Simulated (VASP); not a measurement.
Level of theory: PBE GGA, VASP's PBE PAW potentials (set 64) (plane waves; VASP 6.6.1).

VASP input:

### KPOINTS
```
K-points
0
G
 6 6 6
0 0 0
```

### POSCAR
```
NaBr
1
    0.0000000000     2.9850000000     2.9850000000
    2.9850000000     0.0000000000     2.9850000000
    2.9850000000     2.9850000000     0.0000000000
Na Br
1 1
Direct
  0.0000000000   0.0000000000   0.0000000000
  0.5000000000   0.5000000000   0.5000000000
```

**INCAR**
```
# general
SYSTEM   =  NaBr
PREC     =  Accurate
ENCUT    =  400
LREAL    =  .False.
LASPH    =  .True.   # aspherical one-centre terms

# electronic loop
EDIFF    =  1E-6   # SCF stop (eV)
NELM     =  100   # most electronic steps
ALGO     =  Normal
LMAXMIX  =  4

# smearing
ISMEAR   =  0
SIGMA    =  0.05   # width (eV)

# functional
GGA      =  PE   # PBE

# ions
ISIF     =  2

# output
LWAVE    =  .False.
LCHARG   =  .False.
```

POTCAR, in this order: Na_pv Br (PBE.64 set). Program: vasp_std.

What does the run give for the energy per atom (σ→0), band gap (on the k-mesh)?

```yaml
energy per atom (σ→0): -3.058 eV/atom
band gap (on the k-mesh): 4.16 eV
```

**OSZICAR**
```
...
DAV:   5    -0.623931617425E+01   -0.17640E-02   -0.17636E-02   411   0.126E+00    0.167E+00
DAV:   6    -0.612356755573E+01    0.11575E+00   -0.19079E-01   400   0.284E+00    0.103E+00
DAV:   7    -0.611218916719E+01    0.11378E-01   -0.87488E-02   428   0.188E+00    0.571E-01
DAV:   8    -0.611596652626E+01   -0.37774E-02   -0.65033E-03   367   0.809E-01    0.114E-01
DAV:   9    -0.611594118605E+01    0.25340E-04   -0.10386E-04   424   0.105E-01    0.599E-02
DAV:  10    -0.611600319102E+01   -0.62005E-04   -0.11242E-04   367   0.102E-01    0.123E-02
DAV:  11    -0.611600317231E+01    0.18716E-07   -0.74425E-06   403   0.304E-02
   1 F= -.61160032E+01 E0= -.61160032E+01  d E =-.783864E-12
```

The compound is NaBr in the rock salt structure. The cell was not relaxed at this level.
